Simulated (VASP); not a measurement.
Here is a VASP 6.6.1 calculation.

Contents of INCAR:

```
PREC = Accurate
ENCUT = 520
EDIFF = 1E-6
ISMEAR = 0
SIGMA = 0.0203
LREAL = Auto
LASPH = T
NELM = 100
ALGO = Fast
ISIF = 2
LWAVE = F
LCHARG = F
GGA = PS
NBANDS = 44
```

The input KPOINTS:

```
Automatic mesh
0
Gamma
  3 4 2
  0 0.5 0.5
```

The input POSCAR:

```
RbSiH2
1.0
    7.2741918700     -0.0011672600     -0.0068221200
   -0.0007017500      4.3286230400     -0.0027691200
   -0.0087369800     -0.0058950900      9.2238867200
Rb Si H
4 4 8
Direct
    0.3863690000      0.2617950000      0.1674960000
    0.1055510000      0.7304700000      0.6735480000
    0.8901300000      0.2478510000      0.3245630000
    0.6112390000      0.7627150000      0.8331050000
    0.4389470000      0.2577200000      0.5260240000
    0.0564150000      0.7542060000      0.0332580000
    0.9309950000      0.2474220000      0.9585660000
    0.5693950000      0.7516300000      0.4749990000
    0.2078480000      0.2467180000      0.4883940000
    0.2816940000      0.7622390000      0.9833460000
    0.7089760000      0.2247020000      0.0228830000
    0.7812660000      0.7515630000      0.5209720000
    0.1160660000      0.7535380000      0.2012050000
    0.4017620000      0.2395770000      0.6945450000
    0.6012260000      0.7551000000      0.2955030000
    0.9087430000      0.2473900000      0.7806680000
```

Potentials or basis: VASP PAW PBE potentials, release 64 (Rb_sv, Si, H).

Command:

```sh
$ cat potpaw_PBE.64/Rb_sv/POTCAR potpaw_PBE.64/Si/POTCAR potpaw_PBE.64/H/POTCAR > POTCAR
$ mpirun -np 1 vasp_std > vasp.out
```

Predict the pressure.

0.1 GPa.

What does it give for the largest force?

1.420 eV/Å.

Predict the band gap on the k mesh.

none (metal or under the smearing width).

Stress tensor (GPa, compression positive):
```
-3.84 -0.17  0.28
-0.17  5.89  0.24
 0.28  0.24 -1.77
```

Caveat: the k mesh is coarse (spacing up to 0.36 Å⁻¹), so the values aren't converged; the PAW data sets were made with another functional, which shifts forces and pressure a little.

Timing: the PBEsol single point behind this (16 atoms in its input) took 8.6 min on one MPI rank of AMD EPYC 7R43 (Zen 3). The host was shared, so the time is rough.
